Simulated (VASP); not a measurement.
All values below come from PBE GGA with D3 dispersion (zero damping), VASP's PBE PAW potentials (set 64) (plane waves; VASP).

The input files of a VASP run:

INCAR:
```
SYSTEM = TiC
PREC = Accurate; ENCUT = 520; LREAL = .False.
LASPH = .True.; ICHARG = 11
EDIFF = 1E-7; NELM = 100; ALGO = Normal
LMAXMIX = 4
ISMEAR = 0; SIGMA = 0.05
GGA = PE; IVDW = 11
LWAVE = .False.; LCHARG = .False.; LORBIT = 11
```

**KPOINTS**
```
k-points along high-symmetry lines
15
Line-mode
Reciprocal
  0.000000   0.000000   0.000000 ! GAMMA
  0.500000   0.000000   0.500000 ! X

  0.500000   0.000000   0.500000 ! X
  0.625000   0.250000   0.625000 ! U

  0.375000   0.375000   0.750000 ! K
  0.000000   0.000000   0.000000 ! GAMMA

  0.000000   0.000000   0.000000 ! GAMMA
  0.500000   0.500000   0.500000 ! L

  0.500000   0.500000   0.500000 ! L
  0.500000   0.250000   0.750000 ! W

  0.500000   0.250000   0.750000 ! W
  0.500000   0.000000   0.500000 ! X
```

POSCAR:
```
TiC
1
    0.0000000000     2.1521301772     2.1521301772
    2.1521301772     0.0000000000     2.1521301772
    2.1521301772     2.1521301772    -0.0000000000
Ti C
1 1
Direct
  0.0000000000   0.0000000000   0.0000000000
  0.5000000000   0.5000000000   0.5000000000
```

POTCAR, in this order: Ti_sv C (PBE.64 set). Program: vasp_std. Read from the step before: CHGCAR.

The run wrote:

**OSZICAR**
```
       N       E                     dE             d eps       ncg     rms          rms(c)
DAV:   1     0.117644196934E+03    0.11764E+03   -0.86417E+03  2160   0.163E+03
DAV:   2    -0.766736604431E+01   -0.12531E+03   -0.11998E+03  2304   0.382E+02
DAV:   3    -0.155520758156E+02   -0.78847E+01   -0.74184E+01  2980   0.910E+01
DAV:   4    -0.158130751162E+02   -0.26100E+00   -0.25631E+00  2792   0.149E+01
DAV:   5    -0.158211139185E+02   -0.80388E-02   -0.80367E-02  2980   0.224E+00
DAV:   6    -0.158212469504E+02   -0.13303E-03   -0.13303E-03  2664   0.242E-01
DAV:   7    -0.158212503225E+02   -0.33721E-05   -0.33709E-05  3028   0.299E-02
DAV:   8    -0.158212504656E+02   -0.14307E-06   -0.14301E-06  2092   0.368E-03
DAV:   9    -0.158212504688E+02   -0.31898E-08   -0.38686E-08  1440   0.651E-04
   1 F= -.16435949E+02 E0= -.16435243E+02  d E =-.141171E-02
```

### OUTCAR
```
 val. band max:        9.9435555379   @ k =   0.5000   0.0536   0.5536

 cond. band min:       9.9771676931   @ k =   0.0714   0.0000   0.0714



 k-point     1 :       0.0000    0.0000    0.0000
  band No.  band energies     occupation
      1     -46.8977      2.00000
      2     -22.9117      2.00000
      3     -22.9117      2.00000
      4     -22.9117      2.00000
      5      -2.8490      2.00000
      6      10.3366      0.00000
      7      10.3366      0.00000
      8      10.3366      0.00000
      9      11.3383      0.00000
     10      11.3383      0.00000
     11      11.3393      0.00000
     12      11.3897      0.00000

 k-point     2 :       0.0357    0.0000    0.0357
  band No.  band energies     occupation
      1     -46.8964      2.00000
      2     -22.9182      2.00000
      3     -22.9140      2.00000
      4     -22.9140      2.00000
      5      -2.8095      2.00000
      6      10.2160      0.00000
      7      10.2160      0.00000
      8      10.2982      0.00000
      9      10.4600      0.00000
     10      11.4015      0.00000
     11      11.4932      0.00000
     12      11.4932      0.00000

 k-point     3 :       0.0714    0.0000    0.0714
  band No.  band energies     occupation
      1     -46.8925      2.00000
      2     -22.9371      2.00000
      3     -22.9206      2.00000
      4     -22.9206      2.00000
      5      -2.6931      2.00000
      6       9.5679      2.00000
      7       9.9772      0.78051
      8       9.9772      0.78049
      9      10.1869      0.00000
     10      11.4365      0.00000
     11      11.8313      0.00000
     12      11.8313      0.00000

 k-point     4 :       0.1071    0.0000    0.1071
  band No.  band energies     occupation
      1     -46.8863      2.00000
      2     -22.9674      2.00000
      3     -22.9313      2.00000
      4     -22.9313      2.00000
      5      -2.5059      2.00000
      6       8.7139      2.00000
      7       9.7365      2.00000
...
```

The density is held fixed in this step, so its total energy and stress have no physical meaning. The occupations follow a Fermi level set from the k-points of the path alone, not from a full mesh. TiC is a metal here: the lines "val. band max" and "cond. band min" don't mark a band gap.

The compound is TiC in the rock salt structure. It was relaxed first.
